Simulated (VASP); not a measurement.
# RbCl (Fm-3m) in VASP: single point with HSE06

Aim: the single point of RbCl with HSE06.

All numbers are computed with VASP 6.6.1; they aren't measurements. Logs are shortened: lines on timing, memory, paths and dates and some standing lists are left out, and cuts for length are marked.

## (1) The cell of the first run

The structure is cubic, space group Fm-3m (No. 225). The conventional cell has a = 6.580 Å, b = 6.580 Å, c = 6.580 Å, α = 90.00°, β = 90.00°, γ = 90.00°. Within 4.3 Å of Rb (site symmetry m-3m) lie 6 Cl at 3.29 Å. Within 4.3 Å of Cl (site symmetry m-3m) lie 6 Rb at 3.29 Å.

## (2) Single point, HSE06

File POSCAR:

```
RbCl
1.0
    0.0000000000      3.2900000000      3.2900000000
    3.2900000000      0.0000000000      3.2900000000
    3.2900000000      3.2900000000      0.0000000000
Rb Cl
1 1
Direct
    0.0000000000      0.0000000000      0.0000000000
    0.5000000000      0.5000000000      0.5000000000
```

File INCAR.step1:

```
ALGO = Normal
EDIFF = 1E-5
ENCUT = 400
GGA = PE
GGA_COMPAT = False
ISIF = 2
ISMEAR = 0
LASPH = True
LCHARG = False
LREAL = False
LUSENCCL = False
LWAVE = True
NBANDS = 15
NELM = 120
PREC = Accurate
SIGMA = 0.01
```

File INCAR.step2:

```
ALGO = Normal
EDIFF = 1E-6
ENCUT = 400
GGA = PE
GGA_COMPAT = False
HFSCREEN = 0.2079
ISIF = 2
ISMEAR = 0
ISTART = 1
LASPH = True
LCHARG = False
LHFCALC = True
LREAL = False
LUSENCCL = False
LWAVE = False
NBANDS = 15
NELM = 120
PREC = Accurate
PRECFOCK = Normal
SIGMA = 0.01
```

File KPOINTS:

```
k-points
0
Gamma
  6 6 6
```

Potentials or basis: VASP PAW PBE potentials, release 64 (Rb_sv, Cl).

Launch:

```console
$ cat potpaw_PBE.64/Rb_sv/POTCAR potpaw_PBE.64/Cl/POTCAR > POTCAR
$ cp INCAR.step1 INCAR
$ mpirun -np 1 vasp_std > vasp.out
$ cp INCAR.step2 INCAR
$ mpirun -np 1 vasp_std > vasp.out
```

OUTCAR:

```text
EDIFF = 1E-6
   ENCUT = 400
   GGA = PE
   HFSCREEN = 0.2079
   ISIF = 2
   ISMEAR = 0
   ISTART = 1
   LASPH = True
   LHFCALC = True
   LREAL = False
   NELM = 120
   PREC = Accurate
   PRECFOCK = Normal

 ion  position               nearest neighbor table
   1  0.000  0.000  0.000-   2 3.29   2 3.29   2 3.29   2 3.29   2 3.29   2 3.29
   2  0.500  0.500  0.500-   1 3.29   1 3.29   1 3.29   1 3.29   1 3.29   1 3.29

  LATTYP: Found a face centered cubic cell.
 ALAT       =     6.5800000000

  Lattice vectors:

 A1 = (   0.0000000000,   3.2900000000,   3.2900000000)
 A2 = (   3.2900000000,   0.0000000000,   3.2900000000)
 A3 = (   3.2900000000,   3.2900000000,   0.0000000000)

Analysis of symmetry for initial positions (statically):
=====================================================================
 Subroutine PRICEL returns:
 Original cell was already a primitive cell.

 Routine SETGRP: Setting up the symmetry group for a
 face centered cubic supercell.

 Subroutine GETGRP returns: Found 48 space group operations
 (whereof 48 operations were pure point group operations)
 out of a pool of 48 trial point group operations.

The static configuration has the point symmetry O_h .

Analysis of symmetry for dynamics (positions and initial velocities):
=====================================================================
 Subroutine PRICEL returns:
 Original cell was already a primitive cell.

 Routine SETGRP: Setting up the symmetry group for a
 face centered cubic supercell.

 Subroutine GETGRP returns: Found 48 space group operations
 (whereof 48 operations were pure point group operations)
 out of a pool of 48 trial point group operations.

The dynamic configuration has the point symmetry O_h .

 Subroutine INISYM returns: Found 48 space group operations
 (whereof 48 operations are pure point group operations),
 and found     1 'primitive' translations

----------------------------------------------------------------------------------------

                                     Primitive cell

  volume of cell :      71.2226

  direct lattice vectors                    reciprocal lattice vectors
     0.000000000  3.290000000  3.290000000    -0.151975684  0.151975684  0.151975684
     3.290000000  0.000000000  3.290000000     0.151975684 -0.151975684  0.151975684
     3.290000000  3.290000000  0.000000000     0.151975684  0.151975684 -0.151975684

  length of vectors
     4.652762620  4.652762620  4.652762620     0.263229606  0.263229606  0.263229606

  position of ions in fractional coordinates (direct lattice)
     0.000000000  0.000000000  0.000000000
     0.500000000  0.500000000  0.500000000

  ion indices of the primitive-cell ions
   primitive index   ion index
                 1           1
                 2           2

----------------------------------------------------------------------------------------

 KPOINTS: k-points

Automatic generation of k-mesh.
 Grid dimensions read from file:
 generate k-points for:    6    6    6

 Generating k-lattice:

  Cartesian coordinates                     Fractional coordinates (reciprocal lattice)
    -0.025329281  0.025329281  0.025329281     0.166666667  0.000000000  0.000000000
     0.025329281 -0.025329281  0.025329281     0.000000000  0.166666667  0.000000000
     0.025329281  0.025329281 -0.025329281     0.000000000  0.000000000  0.166666667

  Length of vectors
     0.043871601  0.043871601  0.043871601

  Shift w.r.t. Gamma in fractional coordinates (k-lattice)
     0.000000000  0.000000000  0.000000000

 Subroutine IBZKPT returns following result:
 ===========================================

 Found     16 irreducible k-points:

 Following reciprocal coordinates:
            Coordinates               Weight
  0.000000  0.000000  0.000000      1.000000
  0.166667  0.000000  0.000000      8.000000
  0.333333  0.000000  0.000000      8.000000
  0.500000  0.000000  0.000000      4.000000
  0.166667  0.166667  0.000000      6.000000
  0.333333  0.166667  0.000000     24.000000
[... 8 lines left out ...]
 -0.333333  0.333333  0.166667     24.000000
 -0.333333  0.500000  0.166667     12.000000
   k-points           NKPTS =     16   k-points in BZ     NKDIM =    216   number of bands    NBANDS=     15
   number of dos      NEDOS =    301   number of ions     NIONS =      2
   total plane-waves  NPLWV =  27000
   dimension x,y,z NGX =    30 NGY =   30 NGZ =   30
   dimension x,y,z NGXF=    60 NGYF=   60 NGZF=   60
   ions per type =               1   1
   NGX,Y,Z   is equivalent  to a cutoff of  10.72, 10.72, 10.72 a.u.
   NGXF,Y,Z  is equivalent  to a cutoff of  21.44, 21.44, 21.44 a.u.
 SYSTEM =  unknown system
   PREC   = accura    normal or accurate (medium, high low for compatibility)
   ISTART =      1    job   : 0-new  1-cont  2-samecut
   ICHARG =      0    charge: 1-file 2-atom 10-const
   ISPIN  =      1    spin polarized calculation?
   LNONCOLLINEAR =      F non collinear calculations
   LSORBIT =      F    spin-orbit coupling
   LASPH  =      T    aspherical Exc in radial PAW
   ENCUT  =  400.0 eV  29.40 Ry    5.42 a.u.   7.59  7.59  7.59*2*pi/ulx,y,z
   NELM   =    120;   NELMIN=  2; NELMDL=  0     # of ELM steps
   EDIFF  = 0.1E-05   stopping-criterion for ELM
   LREAL  =      F    real-space projection
   EDIFFG = 0.1E-04   stopping-criterion for IOM
   NSW    =      0    number of steps for IOM
   IBRION =     -1    ionic relax: 0-MD 1-quasi-New 2-CG
   NFREE  =      0    steps in history (QN), initial steepest desc. (CG)
   ISIF   =      2    stress and relaxation
   ISYM   =      3    0-nonsym 1-usesym 2-fastsym
   POTIM  = 0.5000    time-step for ionic-motion
   TEBEG  =    0.0;   TEEND  =   0.0 temperature during run
   PSTRESS=    0.0 pullay stress
   NELECT =      16.0000    total number of electrons
   NUPDOWN=      -1.0000    fix difference up-down
   EMIN   =  10.00;   EMAX   =-10.00  energy-range for DOS
   EFERMI =   0.00;   METHOD = LEGACY
   ISMEAR =     0;   SIGMA  =   0.01  broadening in eV -4-tet -1-fermi 0-gaus
   EFERMI_NEDOS =   21; number of points for ismear=-14 and -15
   IALGO  =     38    algorithm
   IMIX   =      1    mixing-type and parameters
     AMIX     =   0.40;   BMIX     =  1.00
     AMIX_MAG =   1.60;   BMIX_MAG =  1.00
  volume/ion in A,a.u.               =      35.61       240.32
  Fermi-wavevector in a.u.,A,eV,Ry     =   0.995197  1.880649 13.475434  0.990416
  Thomas-Fermi vector in A             =   2.127200
   LORBIT       =      0    0 simple, 1 ext, 2 COOP (PROOUT), +10 PAW based schemes
   GGA     = PE    functional components
   LHFCALC =     T    Hartree Fock is set to
   PRECFOCK=normal    Normal, Fast or Accurate (Low or Medium for compatibility)
   ENCUT4O =  -1.0   cutoff for four orbital integrals eV
   NKREDX  =     1    reduce k-point grid by
   NKREDY  =     1    reduce k-point grid by
   NKREDZ  =     1    reduce k-point grid by
   AEXX    =    0.2500 exact exchange contribution
   HFSCREEN=    0.2079 screening length (either q_TF or 0.3 A-1)
   HFSCREENC=   0.2079 screening length for correlation (either q_TF or 0.3 A-1)
   ENCUTFOCK=  -1.0 apply spherical cutoff to Coloumb kernel
   IVDW    =     0    specifies the selected vdW correction
   LEPSILON=     F    determine dielectric tensor
   LRPA    =     F    only Hartree local field effects (RPA)
 non-spin polarized calculation
 Gauss-broadening in eV      SIGMA  =   0.01
  energy-cutoff  :      400.00
  volume of cell :       71.22
 maximum number of plane-waves:      1308
  NGX = 24; NGY = 24; NGZ = 24

 number of electron      16.0000001 magnetization

 Free energy of the ion-electron system (eV)
  ---------------------------------------------------
  ext. energy  EPLUGINS =         0.00000000
  ---------------------------------------------------
  free energy    TOTEN  =        -7.73843417 eV

  energy without entropy =       -7.73843417  energy(sigma->0) =       -7.73843417

 E-fermi :  -2.8164     XC(G=0):  -6.1650

 val. band max:       -2.8636932508   @ k =   0.0000   0.0000   0.0000
 cond. band min:       3.4325307837   @ k =   0.0000   0.0000   0.0000
 fundamental gap:      6.2962240345
 Fermi energy:        -2.8164326238

 k-point     1 :       0.0000    0.0000    0.0000
  band No.  band energies     occupation
      1     -28.3432      2.00000
      2     -15.9995      2.00000
      3     -11.2309      2.00000
      4     -11.2309      2.00000
      5     -11.2309      2.00000
      6      -2.8637      2.00000
      7      -2.8637      2.00000
      8      -2.8637      2.00000
      9       3.4325      0.00000
     10       6.5425      0.00000
     11       6.5425      0.00000
     12       6.5425      0.00000
     13       7.6185      0.00000
     14       7.6185      0.00000
     15      10.4881      0.00000

 k-point     2 :       0.1667    0.0000    0.0000
  band No.  band energies     occupation
      1     -28.3387      2.00000
      2     -16.0139      2.00000
      3     -11.2329      2.00000
      4     -11.2329      2.00000
      5     -11.2225      2.00000
      6      -3.1193      2.00000
      7      -2.9560      2.00000
      8      -2.9560      2.00000
      9       4.0611      0.00000
     10       6.3357      0.00000
     11       6.9037      0.00000
     12       6.9037      0.00000
     13       8.0449      0.00000
     14       8.0449      0.00000
     15      11.6168      0.00000
[... 221 lines left out ...]
      3     -11.3766      2.00000
      4     -11.3691      2.00000
      5     -11.2162      2.00000
      6      -3.4238      2.00000
      7      -3.1446      2.00000
      8      -3.1369      2.00000
      9       6.1735      0.00000
     10       6.2594      0.00000
     11       8.2204      0.00000
     12       8.2661      0.00000
     13       9.7518      0.00000
     14      10.4480      0.00000
     15      10.7735      0.00000

 k-point    16 :      -0.3333    0.5000    0.1667
  band No.  band energies     occupation
      1     -28.3203      2.00000
      2     -15.9712      2.00000
      3     -11.4620      2.00000
      4     -11.3795      2.00000
      5     -11.2454      2.00000
      6      -3.2375      2.00000
      7      -3.1606      2.00000
      8      -3.0490      2.00000
      9       5.3553      0.00000
     10       7.0662      0.00000
     11       7.4319      0.00000
     12       8.5459      0.00000
     13       9.6246      0.00000
     14      10.5835      0.00000
     15      11.0020      0.00000

------------------------ aborting loop because EDIFF is reached ----------------------------------------

  FORCE on cell =-STRESS in cart. coord.  units (eV):
  Direction    XX          YY          ZZ          XY          YZ          ZX
  --------------------------------------------------------------------------------------
  -------------------------------------------------------------------------------------
  Total        0.2657635      0.2657635      0.2657635      0.0000000      0.0000000     -0.0000000
  in kB        5.9784444      5.9784444      5.9784444      0.0000000      0.0000000     -0.0000000
  external PRESSURE =       5.9784444 kB  Pullay stress =       0.0000000 kB

 VOLUME and BASIS-vectors are now :
 -----------------------------------------------------------------------------
  energy-cutoff  :      400.00
  volume of cell :       71.22
      direct lattice vectors                 reciprocal lattice vectors
     0.000000000  3.290000000  3.290000000    -0.151975684  0.151975684  0.151975684
     3.290000000  0.000000000  3.290000000     0.151975684 -0.151975684  0.151975684
     3.290000000  3.290000000  0.000000000     0.151975684  0.151975684 -0.151975684

 POSITION                                       TOTAL-FORCE (eV/Angst)
 -----------------------------------------------------------------------------------
      0.00000      0.00000      0.00000         0.000000      0.000000      0.000000
      3.29000      3.29000      3.29000         0.000000     -0.000000     -0.000000
 -----------------------------------------------------------------------------------
    total drift:                                0.000001      0.000003      0.000008

  FREE ENERGIE OF THE ION-ELECTRON SYSTEM (eV)
  ---------------------------------------------------
  free  energy   TOTEN  =        -7.7384341709 eV

  energy  without entropy=       -7.7384341709  energy(sigma->0) =       -7.73843417
```

Wall time 4.2 min (1 × NVIDIA H100 80GB with 1 thread of AMD EPYC 7R13 (Zen 3), shared host); peak memory 1.2 GiB.

Results:

```yaml
Free_energy: -7.7384 eV
Pressure: 0.6 GPa
Band_gap_on_the_k_mesh: 6.30 eV
```

Levels at points of the mesh, in eV from the valence-band top:
```
           k point  band 6  band 7  band 8  band 9  band 10  band 11
(0.00, 0.00, 0.00)    0.00    0.00    0.00    6.30     9.41     9.41
(0.50, 0.00, 0.00)   -0.89   -0.35   -0.35    9.04     9.37    11.72
(0.50, 0.50, 0.00)   -0.34   -0.11   -0.11    7.50     9.52    11.08
```

Caveat: the PAW data sets were made with another functional, which shifts forces and pressure a little.
